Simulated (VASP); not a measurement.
Computed with PBE GGA, VASP's PBE PAW potentials (set 64) (plane waves; VASP).

A VASP calculation is set up with these files.

File KPOINTS:
```
Automatic mesh
0
Gamma
6 6 6
0 0 0
```

**POSCAR**
```
K2S
1
    0.0000000000     3.7297298228     3.7297298228
    3.7297298228     0.0000000000     3.7297298228
    3.7297298228     3.7297298228    -0.0000000000
K S
2 1
Direct
  0.2500000000   0.2500000000   0.2500000000
  0.7500000000   0.7500000000   0.7500000000
  0.0000000000   0.0000000000   1.0000000000
```

### INCAR
```
SYSTEM = K2S
PREC = Accurate
ENCUT = 480
EDIFF = 1E-7
NELM = 100
ALGO = Normal
LREAL = .FALSE.
LASPH = .TRUE.
ISMEAR = 0
SIGMA = 0.05
GGA = PE
LWAVE = .FALSE.
LCHARG = .FALSE.
ISIF = 3
IBRION = 2
NSW = 40
EDIFFG = -0.01
PSTRESS = 20
```

POTCAR, in this order: K_sv S (PBE.64 set). Program: vasp_std.

### Question
What will the output report for the number of irreducible k-points (NKPTS), number of bands (NBANDS), largest plane-wave count, number of space-group operations, FFT grid (NGX, NGY, NGZ)?

### Answer

The number of irreducible k-points (NKPTS) is 16, the number of bands (NBANDS) is 16 and the largest plane-wave count is 2505. The number of space-group operations is 48 and the FFT grid (NGX, NGY, NGZ) is 40 × 40 × 40.

The compound is K2S in the antifluorite structure. This run relaxes it under an external pressure of 2 GPa. Symmetry was kept, so distortions that lower it aren't found.
